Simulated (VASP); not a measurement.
CdPbO3 in VASP 6.6.1, single-point calculation

INCAR

```
ENCUT = 520
ISIF = 2
LWAVE = .FALSE.
NELM = 95
LREAL = .FALSE.
EDIFF = 1E-7
GGA = CA
NBANDS = 30
PREC = Accurate
IBRION = -1
LASPH = .TRUE.
SIGMA = 0.02
LCHARG = .FALSE.
ISMEAR = -1
NSW = 0
```

KPOINTS

```
KPOINTS created by Atomic Simulation Environment
0
Monkhorst-Pack
6 6 6
0 0 0
```

POSCAR

```
Cd Pb O
 1.0000000000000000
     4.1717965057622699    0.0000000000000000    0.0000000000000000
     0.0000000000000000    4.1717965057622699    0.0000000000000000
     0.0000000000000000    0.0000000000000000    4.1717965057622699
 Cd  Pb  O
   1   1   3
Cartesian
  0.0000000000000000 -0.0000000000000000 -0.0000000000000000
  2.0858982528811350  2.0858982528811350  2.0858982528811350
  2.0858982528811350  2.0858982528811350  0.0000000000000000
  2.0858982528811350  0.0000000000000000  2.0858982528811350
  0.0000000000000000  2.0858982528811350  2.0858982528811350
```

The recommended LDA PAW datasets give the neutral cell 44 valence electrons.

Command

```
mpirun -np 1 vasp_std
```

OSZICAR

```
N       E                     dE             d eps       ncg     rms          rms(c)
DAV:   1     0.485635824752E+03    0.48564E+03   -0.23277E+04   600   0.168E+03
DAV:   2     0.190046643148E+02   -0.46663E+03   -0.43991E+03   642   0.453E+02
DAV:   3    -0.297427239129E+02   -0.48747E+02   -0.47679E+02   738   0.155E+02
DAV:   4    -0.313467793409E+02   -0.16041E+01   -0.16006E+01   642   0.301E+01
DAV:   5    -0.313904853905E+02   -0.43706E-01   -0.43702E-01   734   0.523E+00    0.135E+01
DAV:   6    -0.251827667849E+02    0.62077E+01   -0.17216E+01   884   0.644E+01    0.628E+00
DAV:   7    -0.252092321384E+02   -0.26465E-01   -0.27814E+00   612   0.130E+01    0.336E+00
DAV:   8    -0.250803264063E+02    0.12891E+00   -0.63829E-01   804   0.731E+00    0.114E+00
DAV:   9    -0.250531979220E+02    0.27128E-01   -0.60724E-02   848   0.291E+00    0.364E-01
DAV:  10    -0.250519124097E+02    0.12855E-02   -0.17664E-02   684   0.129E+00    0.141E-01
DAV:  11    -0.250520916157E+02   -0.17921E-03   -0.14151E-03   896   0.375E-01    0.986E-02
DAV:  12    -0.250519429629E+02    0.14865E-03   -0.61072E-04   880   0.275E-01    0.175E-02
DAV:  13    -0.250519440285E+02   -0.10656E-05   -0.30219E-05   624   0.413E-02    0.303E-03
DAV:  14    -0.250519441049E+02   -0.76321E-07   -0.10489E-06   724   0.771E-03    0.167E-03
DAV:  15    -0.250519440954E+02    0.94960E-08   -0.37517E-08   342   0.158E-03
   1 F= -.25051944E+02 E0= -.25051421E+02  d E =-.104519E-02
```

Standard output (part)

```
POSCAR found type information on POSCAR CdPbO
 POSCAR found :  3 types and       5 ions
 LDA part: xc-table for (Slater(with rela. corr.)+CA(PZ))
 , standard interpolation
 POSCAR, INCAR and KPOINTS ok, starting setup
 WAVECAR not read
 entering main loop
```

From OUTCAR

```
k-points           NKPTS =     10   k-points in BZ     NKDIM =     10   number of bands    NBANDS=     30

   NELECT =      44.0000    total number of electrons

   dimension x,y,z NGX =    32 NGY =   32 NGZ =   32
   dimension x,y,z NGXF=    64 NGYF=   64 NGZF=   64

  energy-cutoff  :      520.00
  volume of cell :       72.61
      direct lattice vectors                 reciprocal lattice vectors
     4.171796506  0.000000000  0.000000000     0.239704885  0.000000000  0.000000000
     0.000000000  4.171796506  0.000000000     0.000000000  0.239704885  0.000000000
     0.000000000  0.000000000  4.171796506     0.000000000  0.000000000  0.239704885

 k-points in reciprocal lattice and weights: KPOINTS created by Atomic Simulation Env
   0.08333333  0.08333333  0.08333333       0.037
   0.25000000  0.08333333  0.08333333       0.111
   0.41666667  0.08333333  0.08333333       0.111
   0.25000000  0.25000000  0.08333333       0.111
   0.41666667  0.25000000  0.08333333       0.222
   0.41666667  0.41666667  0.08333333       0.111
   0.25000000  0.25000000  0.25000000       0.037
   0.41666667  0.25000000  0.25000000       0.111
   ...

 E-fermi :   2.8975

 k-point     1 :       0.0833    0.0833    0.0833
  band No.  band energies     occupation
      1     -14.9983      2.00000
      2     -14.9983      2.00000
      3     -14.9117      2.00000
      4     -12.0874      2.00000
      5     -12.0874      2.00000
      6     -12.0872      2.00000
      7      -9.5076      2.00000
      8      -9.5076      2.00000
      9      -4.6387      2.00000
     10      -4.6387      2.00000
     11      -4.6214      2.00000
     12      -4.6023      2.00000
     13      -4.6023      2.00000
     14      -2.4463      2.00000
     15      -1.6805      2.00000
     16      -1.6805      2.00000
     17       0.5613      2.00000
     18       1.6397      2.00000
     19       1.6397      2.00000
     20       1.8575      2.00000
     21       1.8575      2.00000
     22       1.9096      2.00000
     23       2.9472      0.15406
     24       3.1706      0.00000
     25      11.2232      0.00000
     26      11.2232      0.00000
     27      11.2519      0.00000
     28      13.9136      0.00000
     29      13.9136      0.00000
     30      15.3004      0.00000

 k-point     2 :       0.2500    0.0833    0.0833
  band No.  band energies     occupation
      1     -14.9928      2.00000
      2     -14.9400      2.00000
      3     -14.4823      2.00000
      4     -12.1114      2.00000
      5     -12.1112      2.00000
      6     -12.0863      2.00000
      7     -10.4867      2.00000
      8      -9.5008      2.00000
      9      -4.6851      2.00000
     10      -4.6769      2.00000
     11      -4.6428      2.00000
     12      -4.6109      2.00000
     13      -4.5925      2.00000
     14      -2.8520      2.00000
     15      -1.4712      2.00000
     16      -1.0684      2.00000
     17      -0.1415      2.00000
     18       1.4748      2.00000
     19       1.7103      2.00000
     20       1.8424      2.00000
     21       1.9154      2.00000
     22       1.9749      2.00000
     23       3.9553      0.00000
     24       4.7600      0.00000
     25       9.5521      0.00000
     26      10.8828      0.00000
     27      11.1075      0.00000
     28      14.2608      0.00000
     29      14.5795      0.00000
     30      14.7209      0.00000

 ...

  Total       -1.5235259     -1.5235259     -1.5235259      0.0000000      0.0000000     -0.0000000
  in kB      -33.6194872    -33.6194872    -33.6194872      0.0000000      0.0000000     -0.0000000
  external PRESSURE =     -33.6194872 kB  Pullay stress =       0.0000000 kB

 POSITION                                       TOTAL-FORCE (eV/Angst)
 -----------------------------------------------------------------------------------
      0.00000      0.00000      0.00000         0.000000      0.000000      0.000000
      2.08590      2.08590      2.08590         0.000000      0.000000      0.000000
      2.08590      2.08590      0.00000         0.000000      0.000000      0.000000
      2.08590      0.00000      2.08590         0.000000      0.000000      0.000000
      0.00000      2.08590      2.08590         0.000000      0.000000      0.000000
 -----------------------------------------------------------------------------------
    total drift:                                0.000000     -0.000000     -0.000000

  FREE ENERGIE OF THE ION-ELECTRON SYSTEM (eV)
  ---------------------------------------------------
  free  energy   TOTEN  =       -25.0519440954 eV

  energy  without entropy=      -25.0508989016  energy(sigma->0) =      -25.05142150
```

It converged. Results: gap between bands v and c on the k mesh 0.14 eV; least direct gap on the k mesh 0.81 eV; pressure -3.4 GPa. Band v is the last that the valence electrons fill when counted band by band, and c is the next.

The shifted mesh misses Γ, so a band edge there is missed.

On sound settings LDA gives a gap of -1.15 eV on its mesh and a pressure of -3.3 GPa for the intended cell.

The run took about 20 s on one core of a shared host (Intel Xeon Platinum 8488C) and held 0.16 GiB at most.
